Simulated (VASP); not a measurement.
Calculation: PBEsol GGA, VASP's PBE PAW potentials (set 64) (plane waves; VASP).

VASP input:

POSCAR:
```
BaTiO3
1.0
  3.8493218648   0.0000000000   0.0000000000
  0.0000000000   3.8495913651   0.0000000000
  0.0000000000   0.0000000000   4.2925010059
Ba Ti O
1 1 3
Direct
  0.0000000000   0.0000000000   0.0186661625
  0.5000000000   0.5000000000   0.5371897449
  0.5000000000   0.5000000000   0.9590415781
  0.0000000000   0.5000000000   0.4806854041
  0.5000000000   0.0000000000   0.4807931105
```

**INCAR**
```
SYSTEM  =  BaTiO3
PREC  =  Accurate; ENCUT  =  620; LREAL  =  F
LASPH  =  T
EDIFF  =  1E-6; NELM  =  100; ALGO  =  Normal
LMAXMIX  =  4
ISMEAR  =  0; SIGMA  =  0.05
GGA  =  PS
IBRION  =  2; NSW  =  30; ISIF  =  3
EDIFFG  =  -0.01
LWAVE  =  F; LCHARG  =  F
LATTICE_CONSTRAINTS  =  .FALSE. .FALSE. .TRUE.
```

**KPOINTS**
```
Automatic mesh
0
Gamma
6 6 6
0 0 0
```

POTCAR, in this order: Ba_sv Ti_sv O (PBE.64 set). Program: vasp_std.

Output

File OUTCAR:
```
 ion  position               nearest neighbor table
   1  0.000  0.000  0.019-   3 2.73   3 2.73   3 2.73   3 2.73   4 2.76   4 2.76   5 2.76   5 2.76
                             5 3.01   5 3.01   4 3.01   4 3.01   2 3.42   2 3.42   2 3.42   2 3.42
   2  0.500  0.500  0.537-   3 1.81   4 1.94   4 1.94   5 1.94   5 1.94   1 3.42   1 3.42   1 3.42
                             1 3.42   1 3.52   1 3.52   1 3.52   1 3.52
   3  0.500  0.500  0.959-   2 1.81   1 2.73   1 2.73   1 2.73   1 2.73
   4  0.000  0.500  0.481-   2 1.94   2 1.94   1 2.76   1 2.76   1 3.01   1 3.01
   5  0.500  0.000  0.481-   2 1.94   2 1.94   1 2.76   1 2.76   1 3.01   1 3.01
  LATTYP: Found a simple orthorhombic cell.
 ALAT       =     3.8493218648
 B/A-ratio  =     1.0000700124
 C/A-ratio  =     1.1151317444
 Subroutine PRICEL returns:
 Original cell was already a primitive cell.
 Subroutine GETGRP returns: Found  4 space group operations
The static configuration has the point symmetry C_2v.
The dynamic configuration has the point symmetry C_2v.
 Subroutine INISYM returns: Found  4 space group operations
 Subroutine IBZKPT returns following result:
 Found     64 irreducible k-points:

 Following reciprocal coordinates:
            Coordinates               Weight
  0.000000  0.000000  0.000000      1.000000
  0.166667  0.000000  0.000000      2.000000
  0.333333  0.000000  0.000000      2.000000
  0.500000  0.000000  0.000000      1.000000
  0.000000  0.166667  0.000000      2.000000
  0.166667  0.166667  0.000000      4.000000
  0.333333  0.166667  0.000000      4.000000
  0.500000  0.166667  0.000000      2.000000
  0.000000  0.333333  0.000000      2.000000
  0.166667  0.333333  0.000000      4.000000
  0.333333  0.333333  0.000000      4.000000
  0.500000  0.333333  0.000000      2.000000
  0.000000  0.500000  0.000000      1.000000
  0.166667  0.500000  0.000000      2.000000
  0.333333  0.500000  0.000000      2.000000
  0.500000  0.500000  0.000000      1.000000
  0.000000  0.000000  0.166667      2.000000
  0.166667  0.000000  0.166667      4.000000
  0.333333  0.000000  0.166667      4.000000
  0.500000  0.000000  0.166667      2.000000
  0.000000  0.166667  0.166667      4.000000
  0.166667  0.166667  0.166667      8.000000
  0.333333  0.166667  0.166667      8.000000
  0.500000  0.166667  0.166667      4.000000
  0.000000  0.333333  0.166667      4.000000
  0.166667  0.333333  0.166667      8.000000
  0.333333  0.333333  0.166667      8.000000
  0.500000  0.333333  0.166667      4.000000
  0.000000  0.500000  0.166667      2.000000
  0.166667  0.500000  0.166667      4.000000
  0.333333  0.500000  0.166667      4.000000
  0.500000  0.500000  0.166667      2.000000
  0.000000  0.000000  0.333333      2.000000
  0.166667  0.000000  0.333333      4.000000
  0.333333  0.000000  0.333333      4.000000
  0.500000  0.000000  0.333333      2.000000
  0.000000  0.166667  0.333333      4.000000
  0.166667  0.166667  0.333333      8.000000
  0.333333  0.166667  0.333333      8.000000
  0.500000  0.166667  0.333333      4.000000
   k-points           NKPTS =     64   k-points in BZ     NKDIM =     64   number of bands    NBANDS=     24
   number of dos      NEDOS =    301   number of ions     NIONS =      5
   total plane-waves  NPLWV =  36864
   dimension x,y,z NGX =    32 NGY =   32 NGZ =   36
   dimension x,y,z NGXF=    64 NGYF=   64 NGZF=   72
   ions per type =               1   1   3
   PREC   = accura    normal or accurate (medium, high low for compatibility)
   ISTART =      0    job   : 0-new  1-cont  2-samecut
   ICHARG =      2    charge: 1-file 2-atom 10-const
   ISPIN  =      1    spin polarized calculation?
   LNONCOLLINEAR =      F non collinear calculations
   LSORBIT =      F    spin-orbit coupling
...
```

OSZICAR:
```
       N       E                     dE             d eps       ncg     rms          rms(c)
DAV:   1     0.494931358916E+03    0.49493E+03   -0.23571E+04  3072   0.205E+03
DAV:   2     0.851332616778E+01   -0.48642E+03   -0.47872E+03  3648   0.530E+02
DAV:   3    -0.489722178101E+02   -0.57486E+02   -0.55580E+02  4424   0.160E+02
DAV:   4    -0.515680480598E+02   -0.25958E+01   -0.25939E+01  4488   0.329E+01
DAV:   5    -0.516518302344E+02   -0.83782E-01   -0.83778E-01  4288   0.464E+00    0.254E+01
DAV:   6    -0.420474868260E+02    0.96043E+01   -0.68347E+01  4824   0.800E+01    0.106E+01
DAV:   7    -0.420362317564E+02    0.11255E-01   -0.11085E+01  4224   0.255E+01    0.746E+00
DAV:   8    -0.419173233357E+02    0.11891E+00   -0.13974E+00  4288   0.123E+01    0.223E+00
DAV:   9    -0.419124156452E+02    0.49077E-02   -0.21898E-01  3888   0.398E+00    0.911E-01
DAV:  10    -0.419086032980E+02    0.38123E-02   -0.86637E-02  4376   0.240E+00    0.550E-01
DAV:  11    -0.419052333772E+02    0.33699E-02   -0.30541E-02  4784   0.125E+00    0.148E-01
DAV:  12    -0.419049734600E+02    0.25992E-03   -0.24489E-03  3984   0.485E-01    0.318E-02
DAV:  13    -0.419050414613E+02   -0.68001E-04   -0.43322E-04  4568   0.168E-01    0.586E-02
DAV:  14    -0.419049947059E+02    0.46755E-04   -0.30898E-04  4456   0.131E-01    0.416E-03
DAV:  15    -0.419049953392E+02   -0.63333E-06   -0.92582E-06  3696   0.220E-02
   1 F= -.41904995E+02 E0= -.41904995E+02  d E =-.419050E+02
```

**OUTCAR**
```
------------------------ aborting loop because EDIFF is reached ----------------------------------------
  FORCE on cell =-STRESS in cart. coord.  units (eV):
  Direction    XX          YY          ZZ          XY          YZ          ZX
  --------------------------------------------------------------------------------------
  Total        3.3258760      3.3237085     -0.0032654      0.0000000      0.0000000      0.0000000
  in kB       83.7736369     83.7190425     -0.0822501      0.0000000      0.0000000      0.0000000
  external PRESSURE =      55.8034764 kB  Pullay stress =       0.0000000 kB
  volume of cell :       63.61
      direct lattice vectors                 reciprocal lattice vectors
     3.849321865  0.000000000  0.000000000     0.259786018  0.000000000  0.000000000
     0.000000000  3.849591365  0.000000000     0.000000000  0.259767831  0.000000000
     0.000000000  0.000000000  4.292501006     0.000000000  0.000000000  0.232964418
 POSITION                                       TOTAL-FORCE (eV/Angst)
 -----------------------------------------------------------------------------------
      0.00000      0.00000      0.08012         0.000000      0.000000     -0.002979
      1.92466      1.92480      2.30589         0.000000      0.000000      0.004556
      1.92466      1.92480      4.11669         0.000000      0.000000      0.008114
      0.00000      1.92480      2.06334         0.000000      0.000000     -0.004209
      1.92466      0.00000      2.06380         0.000000      0.000000     -0.005483
 -----------------------------------------------------------------------------------
    total drift:                                0.000000     -0.000000      0.000540
  FREE ENERGIE OF THE ION-ELECTRON SYSTEM (eV)
  ---------------------------------------------------
  free  energy   TOTEN  =       -41.9049953392 eV

  energy  without entropy=      -41.9049953392  energy(sigma->0) =      -41.90499534

 reached required accuracy - stopping structural energy minimisation
```
(Selected blocks of OUTCAR.)

The compound is BaTiO3 in the tetragonal perovskite structure. This cell is a film held at an in-plane strain of -3 % and -3 %.
